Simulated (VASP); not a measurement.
# Rb3N (P2_1/m) in VASP: single point with PBEsol

Aim: the single point of Rb3N with PBEsol.

Everything below comes from runs of VASP 6.6.1. Logs are shortened: lines on timing, memory, paths and dates and some standing lists are left out, and cuts for length are marked.

### 1 The cell of the first run

Symmetry: P2_1/m, No. 11, monoclinic system. The conventional cell has a = 5.352 Å, b = 7.569 Å, c = 5.352 Å, α = 90.00°, β = 90.00°, γ = 90.00°. N (site symmetry m) has 12 Rb at 2.81 to 3.82 Å within 3.9 Å. Rb (site symmetry 1) has 4 N at 2.81 to 3.79 Å and 10 Rb at 3.20 to 3.83 Å within 3.9 Å. Within 4.2 Å of Rb (site symmetry m) lie 8 Rb at 3.20 to 3.35 Å and 5 N at 3.23 to 4.16 Å.

### 2 Single point, PBEsol (atoms displaced along a vibrational mode)

Input file INCAR:

```
PREC = Accurate ; ENCUT = 520
EDIFF = 1E-7 ; ISMEAR = 1
SIGMA = 0.15 ; LREAL = False
LASPH = True ; NELM = 80
ALGO = Normal ; ISIF = 2
LWAVE = False ; LCHARG = False
GGA = PS ; NBANDS = 42
```

Input file KPOINTS:

```
regular mesh
0
Gamma
  6 6 4
```

Input file POSCAR:

```
Rb3N
1.0
    0.0000000000     -3.7842650156     -3.7842650156
    0.0000000000      3.7842650156     -3.7842650156
    7.5685300313      0.0000000000      0.0000000000
N Rb
2 6
Direct
    0.3913551633      0.5276685931      0.5000000000
    0.1086448367     -0.0276685931      0.0000000000
    0.0052692135      0.5013419112      0.7500000000
    0.4947307865     -0.0013419112      0.2500000000
    0.0052692135      0.5013419112      0.2500000000
    0.4947307865     -0.0013419112      0.7500000000
    0.4882402982      0.5029948446      0.0000000000
    0.0117597018     -0.0029948446      0.5000000000
```

Potentials or basis: VASP PAW PBE potentials, release 64 (N, Rb_sv).

Run with:

```
$ cat potpaw_PBE.64/N/POTCAR potpaw_PBE.64/Rb_sv/POTCAR > POTCAR
$ mpirun -np 1 vasp_std > vasp.out
```

OUTCAR:

```text
PREC = Accurate
   ENCUT = 520
   EDIFF = 1E-7
   ISMEAR = 1
   LREAL = False
   LASPH = True
   NELM = 80
   ISIF = 2
   GGA = PS

 ion  position               nearest neighbor table
   1  0.391  0.528  0.500-   3 2.81   5 2.81   4 3.20   6 3.20   8 3.23   4 3.45   6 3.45   8 3.49

   2  0.109  0.972  0.000-   4 2.81   6 2.81   5 3.20   3 3.20   7 3.23   5 3.45   3 3.45   7 3.49

   3  0.005  0.501  0.750-   1 2.81   2 3.20   7 3.20   8 3.26   8 3.30   7 3.35   2 3.45   6 3.73
                             6 3.75   5 3.78   5 3.78   6 3.81   6 3.83   4 5.32   4 5.32   4 5.33
   4  0.495  0.999  0.250-   2 2.81   1 3.20   8 3.20   7 3.26   7 3.30   8 3.35   1 3.45   5 3.73
                             5 3.75   6 3.78   6 3.78   5 3.81   5 3.83   3 5.32   3 5.32   3 5.33
   5  0.005  0.501  0.250-   1 2.81   2 3.20   7 3.20   8 3.26   8 3.30   7 3.35   2 3.45   4 3.73
                             4 3.75   3 3.78   3 3.78   4 3.81   4 3.83   6 5.32   6 5.32   6 5.33
   6  0.495  0.999  0.750-   2 2.81   1 3.20   8 3.20   7 3.26   7 3.30   8 3.35   1 3.45   3 3.73
                             3 3.75   4 3.78   4 3.78   3 3.81   3 3.83   5 5.32   5 5.32   5 5.33
   7  0.488  0.503  0.000-   3 3.20   5 3.20   2 3.23   4 3.26   6 3.26   4 3.30   6 3.30   5 3.35
                             3 3.35   2 3.49   8 5.27   8 5.27   8 5.31   8 5.31   8 5.40   8 5.40
   8  0.012  0.997  0.500-   4 3.20   6 3.20   1 3.23   5 3.26   3 3.26   5 3.30   3 3.30   4 3.35
                             6 3.35   1 3.49   7 5.27   7 5.27   7 5.31   7 5.31   7 5.40   7 5.40

  LATTYP: Found a simple tetragonal cell.
 ALAT       =     5.3517589087
 C/A-ratio  =     1.4142135624

  Lattice vectors:

 A1 = (   0.0000000000,  -3.7842650156,  -3.7842650156)
 A2 = (   0.0000000000,   3.7842650156,  -3.7842650156)
 A3 = (   7.5685300313,   0.0000000000,   0.0000000000)

Analysis of symmetry for initial positions (statically):
=====================================================================
 Subroutine PRICEL returns:
 Original cell was already a primitive cell.

 Routine SETGRP: Setting up the symmetry group for a
 simple tetragonal supercell.

 Subroutine GETGRP returns: Found  4 space group operations
 (whereof  2 operations were pure point group operations)
 out of a pool of 16 trial point group operations.

The static configuration has the point symmetry C_1h.
 The point group associated with its full space group is C_2h.

Analysis of symmetry for dynamics (positions and initial velocities):
=====================================================================
 Subroutine PRICEL returns:
 Original cell was already a primitive cell.

 Routine SETGRP: Setting up the symmetry group for a
[... 123 lines left out ...]
   IBRION =     -1    ionic relax: 0-MD 1-quasi-New 2-CG
   NFREE  =      0    steps in history (QN), initial steepest desc. (CG)
   ISIF   =      2    stress and relaxation
   ISYM   =      2    0-nonsym 1-usesym 2-fastsym
   POTIM  = 0.5000    time-step for ionic-motion
   TEBEG  =    0.0;   TEEND  =   0.0 temperature during run
   PSTRESS=    0.0 pullay stress
   NELECT =      64.0000    total number of electrons
   NUPDOWN=      -1.0000    fix difference up-down
   EMIN   =  10.00;   EMAX   =-10.00  energy-range for DOS
   EFERMI =   0.00;   METHOD = LEGACY
   ISMEAR =     1;   SIGMA  =   0.15  broadening in eV -4-tet -1-fermi 0-gaus
   EFERMI_NEDOS =   21; number of points for ismear=-14 and -15
   IALGO  =     38    algorithm
   IMIX   =      4    mixing-type and parameters
     AMIX     =   0.40;   BMIX     =  1.00
     AMIX_MAG =   1.60;   BMIX_MAG =  1.00
  volume/ion in A,a.u.               =      27.10       182.86
  Fermi-wavevector in a.u.,A,eV,Ry     =   1.090101  2.059992 16.168069  1.188320
  Thomas-Fermi vector in A             =   2.226318
   LORBIT       =      0    0 simple, 1 ext, 2 COOP (PROOUT), +10 PAW based schemes
   GGA     = PS    functional components
   LHFCALC =     F    Hartree Fock is set to
   AEXX    =    0.0000 exact exchange contribution
   IVDW    =     0    specifies the selected vdW correction
   LEPSILON=     F    determine dielectric tensor
   LRPA    =     F    only Hartree local field effects (RPA)
 non-spin polarized calculation
 Methfessel and Paxton  Order N= 1 SIGMA  =   0.15
  energy-cutoff  :      520.00
  volume of cell :      216.77
 maximum number of plane-waves:      5908
   NGX = 19   NGY = 19   NGZ = 29

 number of electron      64.0000000 magnetization

 Free energy of the ion-electron system (eV)
  ---------------------------------------------------
  ext. energy  EPLUGINS =         0.00000000
  ---------------------------------------------------
  free energy    TOTEN  =       -16.99284379 eV

  energy without entropy =      -17.01562083  energy(sigma->0) =      -17.00043614

 E-fermi :   2.3530     XC(G=0):  -8.9105

 val. band max:        2.3367104062   @ k =   0.5000   0.3333   0.0000
 cond. band min:       2.3610765464   @ k =   0.5000   0.5000   0.0000
 fundamental gap:      0.0243661402
 Fermi energy:         2.3530377438

 k-point     1 :       0.0000    0.0000    0.0000
  band No.  band energies     occupation
      1     -26.7990      2.00000
      2     -26.7215      2.00000
      3     -25.6437      2.00000
      4     -25.6027      2.00000
      5     -25.5858      2.00000
      6     -25.5329      2.00000
[... 1069 lines left out ...]
     41       6.0980      0.00000
     42       6.1990      0.00000

 [... further k-points ...]
[... 5 lines left out ...]
  --------------------------------------------------------------------------------------
  -------------------------------------------------------------------------------------
  Total        1.5991104      1.2828274      1.1733462      0.0000000      1.0163433      0.0000000
  in kB       11.8191002      9.4814373      8.6722569      0.0000000      7.5118407      0.0000000
  external PRESSURE =       9.9909315 kB  Pullay stress =       0.0000000 kB

 VOLUME and BASIS-vectors are now :
 -----------------------------------------------------------------------------
  energy-cutoff  :      520.00
  volume of cell :      216.77
      direct lattice vectors                 reciprocal lattice vectors
     0.000000000 -3.784265016 -3.784265016     0.000000000 -0.132126053 -0.132126053
     0.000000000  3.784265016 -3.784265016     0.000000000  0.132126053 -0.132126053
     7.568530031  0.000000000  0.000000000     0.132126053  0.000000000  0.000000000

 POSITION                                       TOTAL-FORCE (eV/Angst)
 -----------------------------------------------------------------------------------
      3.78427      0.51585     -3.47783         0.000000      0.015738     -0.032984
      0.00000      3.26842     -4.09070         0.000000     -0.015738      0.032984
      5.67640      1.87727     -1.91715         0.095962      0.046299      0.051187
      1.89213      1.90699     -5.65138         0.095962     -0.046299     -0.051187
      1.89213      1.87727     -1.91715        -0.095962      0.046299      0.051187
      5.67640      1.90699     -5.65138        -0.095962     -0.046299     -0.051187
      0.00000      0.05584     -3.75110         0.000000      0.094481      0.046566
      3.78427      3.72843     -3.81743         0.000000     -0.094481     -0.046566
 -----------------------------------------------------------------------------------
    total drift:                                0.000000      0.000000      0.000000

  FREE ENERGIE OF THE ION-ELECTRON SYSTEM (eV)
  ---------------------------------------------------
  free  energy   TOTEN  =       -16.9928437875 eV

  energy  without entropy=      -17.0156208323  energy(sigma->0) =      -17.00043614
```

stdout:

```text
POSCAR found type information on POSCAR N Rb
 POSCAR found :  2 types and       8 ions
 scaLAPACK will be used
 -----------------------------------------------------------------------------
|                                                                             |
|                                                                             |
|     You enforced a specific xc type in the INCAR file but a different       |
|     I HOPE YOU KNOW WHAT YOU ARE DOING!                                     |
|                                                                             |
 -----------------------------------------------------------------------------

 LDA part: xc-table for (Slater+PW92), standard interpolation
 POSCAR, INCAR and KPOINTS ok, starting setup
 FFT: planning ... GRIDC
 FFT: planning ... GRID_SOFT
 FFT: planning ... GRID
 WAVECAR not read
 entering main loop
```

It took 5.5 min on 1 thread of Intel Xeon 6975P-C (Granite Rapids), shared host; peak memory 0.53 GiB.

What came out:

```yaml
Free_energy: -16.9928 eV
Pressure: 1.0 GPa
Largest_force: 0.118 eV/Å
Band_gap_on_the_k_mesh: 0.21 eV (least direct gap 0.39 eV)
```

Forces in eV/Å, atoms in the order of the input:
```
N    0.000  0.016 -0.033
N    0.000 -0.016  0.033
Rb   0.096  0.046  0.051
Rb   0.096 -0.046 -0.051
Rb  -0.096  0.046  0.051
Rb  -0.096 -0.046 -0.051
Rb   0.000  0.094  0.047
Rb   0.000 -0.094 -0.047
```

Levels at points of the mesh, in eV from the valence-band top:
```
           k point  band 29  band 30  band 31  band 32  band 33  band 34  band 35  band 36
(0.00, 0.00, 0.00)    -0.42    -0.38    -0.31    -0.18     0.21     1.64     1.71     1.95
(0.50, 0.00, 0.00)    -0.49    -0.38    -0.27    -0.14     2.02     2.42     2.56     2.56
(0.00, 0.50, 0.00)    -0.39    -0.33    -0.25    -0.22     1.88     1.94     2.54     2.57
(0.50, 0.50, 0.00)    -0.11    -0.08    -0.03     0.00     1.58     1.73     1.95     1.98
(0.00, 0.00, 0.50)    -0.32    -0.32    -0.22    -0.22     1.70     1.70     2.18     2.18
(0.50, 0.00, 0.50)    -0.49    -0.49    -0.41    -0.41     2.52     2.52     3.19     3.19
(0.00, 0.50, 0.50)    -0.42    -0.42    -0.36    -0.36     2.77     2.77     2.87     2.87
(0.50, 0.50, 0.50)    -0.37    -0.37    -0.18    -0.18     2.02     2.02     2.17     2.17
```

Caveat: the cell differs from its parent crystal (atoms displaced along a vibrational mode); semilocal functionals underestimate gaps, and a narrow one can read as zero; the PAW data sets were made with another functional, which shifts forces and pressure a little. A k mesh can miss the band edges.

The gap in the log of VASP goes by the Fermi energy; the results here count the filled bands.